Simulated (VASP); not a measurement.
The cell holds one MoSe2 (2H layered) monolayer, with vacuum along c. Ionisation potential and electron affinity count from the cell's own band edges, surface states included.

Consider the following.

```
CELL_PARAMETERS angstrom
      3.24428     0.00000     0.00000
     -1.62214     2.80963     0.00000
      0.00000     0.00000    19.15394
ATOMIC_POSITIONS crystal
  Mo 0.66667 0.33333 0.50000
  Se 0.33333 0.66667 0.58662
  Se 0.33333 0.66667 0.41338
```

Computed with LDA (Ceperley-Alder, Perdew-Zunger), VASP's LDA PAW potentials (set 64) (plane waves; VASP). Run with 400 eV cut-off, 12×12×1 Γ-centred mesh, Gaussian smearing of 0.050 eV, potentials Mo_sv Se.

Predict its energy to cut it from the bulk, per area, ionisation potential, electron affinity.

| Property | Value |
|---|---|
| energy to cut it from the bulk, per area | 13.5 meV/Å² |
| ionisation potential | 5.58 eV |
| electron affinity | 3.95 eV |

The cell is a sheet with vacuum, built from MoSe2 (2H layered).
